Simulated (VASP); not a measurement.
# KLuO2 (R-3m) in VASP: relaxation of shape and atoms at fixed volume with PBEsol

Aim: the relaxation of shape and atoms at fixed volume of KLuO2 with PBEsol.

Program: VASP 6.6.1. These are calculated values, not measurements. Logs are shortened: lines on timing, memory, paths and dates and some standing lists are left out, and cuts for length are marked.

### Step 1. The cell of the first run

Symmetry: R-3m, No. 166, trigonal system. Conventional cell: a = 3.316 Å, b = 3.316 Å, c = 18.119 Å, α = 90.00°, β = 90.00°, γ = 120.00°. Within 3.6 Å of K (site symmetry -3m) lie 6 O at 2.69 Å and 6 K at 3.32 Å and 6 Lu at 3.58 Å. Within 2.9 Å of Lu (site symmetry -3m) lie 6 O at 2.22 Å. Within 3.0 Å of O (site symmetry 3m) lie 3 Lu at 2.22 Å and 3 K at 2.69 Å and 3 O at 2.96 Å.

### Step 2. Relaxation of shape and atoms at fixed volume, PBEsol (14.38 Å³/atom)

File INCAR:

```
ALGO     = Normal         # electronic algorithm
EDIFF    = 1E-6           # SCF threshold, eV
EDIFFG   = -0.01          # ionic threshold
ENCUT    = 600            # plane-wave cutoff, eV
GGA      = PS             # functional
IBRION   = 2              # ionic algorithm
ISIF     = 4              # what is computed and relaxed
ISMEAR   = 0              # smearing method
LASPH    = True           # aspherical terms in the spheres
LCHARG   = False          # write CHGCAR
LREAL    = False          # projectors in reciprocal space
LWAVE    = False          # write WAVECAR
NELM     = 100            # most SCF steps
NSW      = 60             # ionic steps
PREC     = Accurate       # precision mode
SIGMA    = 0.05           # smearing width, eV
```

File KPOINTS:

```
k-points
0
Gamma
  10 10 10
```

File POSCAR:

```
KLuO2
1.0
    1.6580223054      0.9572596243      6.0395699681
   -1.6580223054      0.9572596243      6.0395699681
    0.0000000000     -1.9145192487      6.0395699681
K Lu O
1 1 2
Direct
    0.5000000000      0.5000000000      0.5000000000
    0.0000000000      0.0000000000      0.0000000000
    0.2710515968      0.2710515968      0.2710515968
    0.7289484032      0.7289484032      0.7289484032
```

Potentials or basis: VASP PAW PBE potentials, release 64 (K_sv, Lu, O).

On the command line:

```
$ cat potpaw_PBE.64/K_sv/POTCAR potpaw_PBE.64/Lu/POTCAR potpaw_PBE.64/O/POTCAR > POTCAR
$ mpirun -np 1 vasp_std > vasp.out
```

OUTCAR:

```text
EDIFF = 1E-6
   EDIFFG = -0.01
   ENCUT = 600
   GGA = PS
   IBRION = 2
   ISIF = 4
   ISMEAR = 0
   LASPH = True
   LREAL = False
   NELM = 100
   NSW = 60
   PREC = Accurate

 ion  position               nearest neighbor table
   1  0.500  0.500  0.500-   3 2.69   4 2.69   3 2.69   3 2.69   4 2.69   4 2.69   2 3.58   2 3.58
                             2 3.58   2 3.58   2 3.58   2 3.58
   2  0.000  0.000  0.000-   4 2.22   3 2.22   4 2.22   4 2.22   3 2.22   3 2.22   1 3.58   1 3.58
                             1 3.58   1 3.58   1 3.58   1 3.58
   3  0.271  0.271  0.271-   2 2.22   2 2.22   2 2.22   1 2.69   1 2.69   1 2.69
   4  0.729  0.729  0.729-   2 2.22   2 2.22   2 2.22   1 2.69   1 2.69   1 2.69

  LATTYP: Found a trigonal (rhomboedric) cell.
 ALAT       =     6.3357548369
 COS(alpha) =     0.8630336111

  Lattice vectors:

 A1 = (   1.6580223054,   0.9572596243,   6.0395699681)
 A2 = (  -1.6580223054,   0.9572596243,   6.0395699681)
 A3 = (   0.0000000000,  -1.9145192487,   6.0395699681)

Analysis of symmetry for initial positions (statically):
=====================================================================
 Subroutine PRICEL returns:
 Original cell was already a primitive cell.

 Routine SETGRP: Setting up the symmetry group for a
 trigonal (rhombohedral) supercell.

 Subroutine GETGRP returns: Found 12 space group operations
 (whereof 12 operations were pure point group operations)
 out of a pool of 12 trial point group operations.

The static configuration has the point symmetry D_3d.

Analysis of symmetry for dynamics (positions and initial velocities):
=====================================================================
 Subroutine PRICEL returns:
 Original cell was already a primitive cell.

 Routine SETGRP: Setting up the symmetry group for a
 trigonal (rhombohedral) supercell.

 Subroutine GETGRP returns: Found 12 space group operations
 (whereof 12 operations were pure point group operations)
 out of a pool of 12 trial point group operations.

The dynamic configuration has the point symmetry D_3d.

 Subroutine INISYM returns: Found 12 space group operations
 (whereof 12 operations are pure point group operations),
 and found     1 'primitive' translations

----------------------------------------------------------------------------------------

                                     Primitive cell

  volume of cell :      57.5145

  direct lattice vectors                    reciprocal lattice vectors
     1.658022305  0.957259624  6.039569968     0.301564097  0.174108113  0.055191567
    -1.658022305  0.957259624  6.039569968    -0.301564097  0.174108113  0.055191567
     0.000000000 -1.914519249  6.039569968     0.000000000 -0.348216226  0.055191567

  length of vectors
     6.335754837  6.335754837  6.335754837     0.352562972  0.352562972  0.352562972

  position of ions in fractional coordinates (direct lattice)
     0.500000000  0.500000000  0.500000000
     0.000000000  0.000000000  0.000000000
     0.271051597  0.271051597  0.271051597
     0.728948403  0.728948403  0.728948403

  ion indices of the primitive-cell ions
   primitive index   ion index
                 1           1
                 2           2
                 3           3
                 4           4

----------------------------------------------------------------------------------------

 KPOINTS: k-points

Automatic generation of k-mesh.
 Grid dimensions read from file:
 generate k-points for:   10   10   10

 Generating k-lattice:

  Cartesian coordinates                     Fractional coordinates (reciprocal lattice)
     0.030156410  0.017410811  0.005519157     0.100000000  0.000000000  0.000000000
    -0.030156410  0.017410811  0.005519157     0.000000000  0.100000000  0.000000000
     0.000000000 -0.034821623  0.005519157     0.000000000  0.000000000  0.100000000

  Length of vectors
     0.035256297  0.035256297  0.035256297

  Shift w.r.t. Gamma in fractional coordinates (k-lattice)
     0.000000000  0.000000000  0.000000000

 Subroutine IBZKPT returns following result:
 ===========================================

 Found    116 irreducible k-points:

 Following reciprocal coordinates:
            Coordinates               Weight
  0.000000  0.000000  0.000000      1.000000
  0.100000 -0.000000 -0.000000      6.000000
  0.200000 -0.000000 -0.000000      6.000000
  0.300000 -0.000000 -0.000000      6.000000
  0.400000  0.000000 -0.000000      6.000000
  0.500000  0.000000 -0.000000      3.000000
[... 16 lines left out ...]
  0.300000  0.300000 -0.000000      6.000000
  0.400000  0.300000 -0.000000     12.000000
 [... further k-points ...]
   k-points           NKPTS =    116   k-points in BZ     NKDIM =    116   number of bands    NBANDS=     27
   number of dos      NEDOS =    301   number of ions     NIONS =      4
   total plane-waves  NPLWV = 157464
   dimension x,y,z NGX =    54 NGY =   54 NGZ =   54
   dimension x,y,z NGXF=   108 NGYF=  108 NGZF=  108
   ions per type =               1   1   2
   NGX,Y,Z   is equivalent  to a cutoff of  14.17, 14.17, 14.17 a.u.
   NGXF,Y,Z  is equivalent  to a cutoff of  28.34, 28.34, 28.34 a.u.
 SYSTEM =  unknown system
   PREC   = accura    normal or accurate (medium, high low for compatibility)
   ISTART =      0    job   : 0-new  1-cont  2-samecut
   ICHARG =      2    charge: 1-file 2-atom 10-const
   ISPIN  =      1    spin polarized calculation?
   LNONCOLLINEAR =      F non collinear calculations
   LSORBIT =      F    spin-orbit coupling
   LASPH  =      T    aspherical Exc in radial PAW
   ENCUT  =  600.0 eV  44.10 Ry    6.64 a.u.  12.65 12.65 12.65*2*pi/ulx,y,z
   NELM   =    100;   NELMIN=  2; NELMDL= -5     # of ELM steps
   EDIFF  = 0.1E-05   stopping-criterion for ELM
   LREAL  =      F    real-space projection
   EDIFFG = -.1E-01   stopping-criterion for IOM
   NSW    =     60    number of steps for IOM
   IBRION =      2    ionic relax: 0-MD 1-quasi-New 2-CG
   NFREE  =      1    steps in history (QN), initial steepest desc. (CG)
   ISIF   =      4    stress and relaxation
   ISYM   =      2    0-nonsym 1-usesym 2-fastsym
   POTIM  = 0.5000    time-step for ionic-motion
   TEBEG  =    0.0;   TEEND  =   0.0 temperature during run
   PSTRESS=    0.0 pullay stress
   NELECT =      46.0000    total number of electrons
   NUPDOWN=      -1.0000    fix difference up-down
   EMIN   =  10.00;   EMAX   =-10.00  energy-range for DOS
   EFERMI =   0.00;   METHOD = LEGACY
   ISMEAR =     0;   SIGMA  =   0.05  broadening in eV -4-tet -1-fermi 0-gaus
   EFERMI_NEDOS =   21; number of points for ismear=-14 and -15
   IALGO  =     38    algorithm
   IMIX   =      4    mixing-type and parameters
     AMIX     =   0.40;   BMIX     =  1.00
     AMIX_MAG =   1.60;   BMIX_MAG =  1.00
  volume/ion in A,a.u.               =      14.38        97.03
  Fermi-wavevector in a.u.,A,eV,Ry     =   1.519620  2.871665 31.419182  2.309245
  Thomas-Fermi vector in A             =   2.628581
   LORBIT       =      0    0 simple, 1 ext, 2 COOP (PROOUT), +10 PAW based schemes
   GGA     = PS    functional components
   LHFCALC =     F    Hartree Fock is set to
   AEXX    =    0.0000 exact exchange contribution
   IVDW    =     0    specifies the selected vdW correction
   LEPSILON=     F    determine dielectric tensor
   LRPA    =     F    only Hartree local field effects (RPA)
 conjugate gradient relaxation of ions
 non-spin polarized calculation
 Gauss-broadening in eV      SIGMA  =   0.05
  energy-cutoff  :      600.00
  volume of cell :       57.51
 maximum number of plane-waves:      1963
 NGX is ok and might be reduce to    54
   NGX = 25   NGY = 25   NGZ = 25

--------------------------------------- Ionic step        1  -------------------------------------------

 number of electron      45.9999997 magnetization

 Free energy of the ion-electron system (eV)
  ---------------------------------------------------
  ext. energy  EPLUGINS =         0.00000000
  ---------------------------------------------------
  free energy    TOTEN  =       -27.67971965 eV

  energy without entropy =      -27.67971965  energy(sigma->0) =      -27.67971965

------------------------ aborting loop because EDIFF is reached ----------------------------------------

  FORCE on cell =-STRESS in cart. coord.  units (eV):
  Direction    XX          YY          ZZ          XY          YZ          ZX
  --------------------------------------------------------------------------------------
  -------------------------------------------------------------------------------------
  Total        1.9629950      1.9629950      1.8086719     -0.0000000     -0.0000000      0.0000000
  in kB       54.6830085     54.6830085     50.3840418     -0.0000000     -0.0000000      0.0000000
  external PRESSURE =      53.2500196 kB  Pullay stress =       0.0000000 kB

 VOLUME and BASIS-vectors are now :
 -----------------------------------------------------------------------------
  energy-cutoff  :      600.00
  volume of cell :       57.51
      direct lattice vectors                 reciprocal lattice vectors
     1.658022305  0.957259624  6.039569968     0.301564097  0.174108113  0.055191567
    -1.658022305  0.957259624  6.039569968    -0.301564097  0.174108113  0.055191567
     0.000000000 -1.914519249  6.039569968     0.000000000 -0.348216226  0.055191567
[... 39 lines left out ...]
 POSITION                                       TOTAL-FORCE (eV/Angst)
 -----------------------------------------------------------------------------------
     -0.00000     -0.00000      9.04812        -0.000000      0.000000      0.000000
     -0.00000     -0.00000      0.00000        -0.000000      0.000000      0.000000
     -0.00000     -0.00000      4.89494         0.000000      0.000000     -0.049969
     -0.00000     -0.00000     13.20129        -0.000000     -0.000000      0.049969
 -----------------------------------------------------------------------------------
    total drift:                               -0.000000     -0.000000     -0.000000

  FREE ENERGIE OF THE ION-ELECTRON SYSTEM (eV)
  ---------------------------------------------------
  free  energy   TOTEN  =       -27.6824851014 eV

  energy  without entropy=      -27.6824851014  energy(sigma->0) =      -27.68248510

--------------------------------------- Ionic step        3  -------------------------------------------

 number of electron      45.9999999 magnetization

 Free energy of the ion-electron system (eV)
  ---------------------------------------------------
  ext. energy  EPLUGINS =         0.00000000
  ---------------------------------------------------
  free energy    TOTEN  =       -27.68269051 eV

  energy without entropy =      -27.68269051  energy(sigma->0) =      -27.68269051

 E-fermi :   1.6121     XC(G=0): -11.1188

 val. band max:        1.3114366157   @ k =   0.0000   0.0000   0.0000
 cond. band min:       4.8698716312   @ k =   0.5000   0.5000  -0.0000
 fundamental gap:      3.5584350155
 Fermi energy:         1.6120674978

 k-point     1 :       0.0000    0.0000    0.0000
  band No.  band energies     occupation
      1     -51.8321      2.00000
      2     -27.1688      2.00000
      3     -22.9963      2.00000
      4     -22.3286      2.00000
      5     -22.3286      2.00000
      6     -15.1675      2.00000
[... 19 lines left out ...]
     26       7.5566      0.00000
     27       7.5566      0.00000
[... 667 lines left out ...]
      5     -22.5127      2.00000
      6     -14.6473      2.00000
[... 19 lines left out ...]
     26       8.8054      0.00000
     27       9.2018      0.00000

 [... further k-points ...]
[... 5 lines left out ...]
  --------------------------------------------------------------------------------------
  -------------------------------------------------------------------------------------
  Total        1.7213791      1.7213791      1.6746426     -0.0000000     -0.0000000      0.0000000
  in kB       47.9523305     47.9523305     46.6503951     -0.0000000     -0.0000000      0.0000000
  external PRESSURE =      47.5183521 kB  Pullay stress =       0.0000000 kB

 VOLUME and BASIS-vectors are now :
 -----------------------------------------------------------------------------
  energy-cutoff  :      600.00
  volume of cell :       57.51
      direct lattice vectors                 reciprocal lattice vectors
     1.659379776  0.958043360  6.029692561     0.301317400  0.173965682  0.055281978
    -1.659379776  0.958043360  6.029692561    -0.301317400  0.173965682  0.055281978
    -0.000000000 -1.916086721  6.029692561     0.000000000 -0.347931364  0.055281978

 POSITION                                       TOTAL-FORCE (eV/Angst)
 -----------------------------------------------------------------------------------
     -0.00000     -0.00000      9.04454        -0.000000      0.000000     -0.000000
     -0.00000     -0.00000      0.00000        -0.000000     -0.000000     -0.000000
     -0.00000     -0.00000      4.88980         0.000000      0.000000     -0.003994
     -0.00000     -0.00000     13.19928        -0.000000     -0.000000      0.003994
 -----------------------------------------------------------------------------------
    total drift:                               -0.000000     -0.000000     -0.000000

  FREE ENERGIE OF THE ION-ELECTRON SYSTEM (eV)
  ---------------------------------------------------
  free  energy   TOTEN  =       -27.6826905094 eV

  energy  without entropy=      -27.6826905094  energy(sigma->0) =      -27.68269051

 reached required accuracy - stopping structural energy minimisation
```

Run time: 61 min. Hardware: 1 thread of Intel Xeon 8259CL, shared host; peak memory 0.6 GiB.

Results:

```
Free energy                  : -27.6827 eV
Energy gained by relaxing    : 0.7 meV/atom
Ionic steps                  : 3
Pressure after relaxing      : 4.8 GPa
Largest force after relaxing : 0.004 eV/Å
Band gap on the k mesh       : 3.56 eV (least direct gap 3.95 eV)
```

Forces in eV/Å, atoms in the order of the input:
```
K    0.000  0.000  0.000
Lu   0.000  0.000  0.000
O    0.000  0.000 -0.004
O    0.000  0.000  0.004
```

The path:
```csv
step,energy change (eV),largest force (eV/Å),pressure (GPa),volume (Å³)
1,0.0000,0.2090,5.33,57.51
2,-0.0028,0.0500,4.82,57.51
3,-0.0030,0.0040,4.75,57.51
```

Final structure:
```
K Lu O
1.0
     1.65938    0.95804    6.02969
    -1.65938    0.95804    6.02969
     0.00000   -1.91609    6.02969
K Lu O
1 1 2
Direct
  0.50000 0.50000 0.50000
  0.00000 0.00000 0.00000
  0.27032 0.27032 0.27032
  0.72968 0.72968 0.72968
```

Levels at points of the mesh, in eV from the valence-band top:
```tsv
k point	band 21	band 22	band 23	band 24	band 25	band 26
(0.00, 0.00, 0.00)	-0.15	0.00	0.00	3.96	5.89	6.25
(0.50, 0.00, 0.00)	-1.58	-0.73	-0.58	4.65	5.50	7.36
(0.50, 0.50, 0.00)	-1.43	-0.46	-0.39	3.56	6.62	7.90
(0.50, 0.50, 0.50)	-0.66	-0.09	-0.09	5.28	5.50	6.47
```

Caveat: the PAW data sets were made with another functional, which shifts forces and pressure a little; spin-orbit coupling is left out, which moves the levels of the heavy elements. A k mesh can miss the band edges.
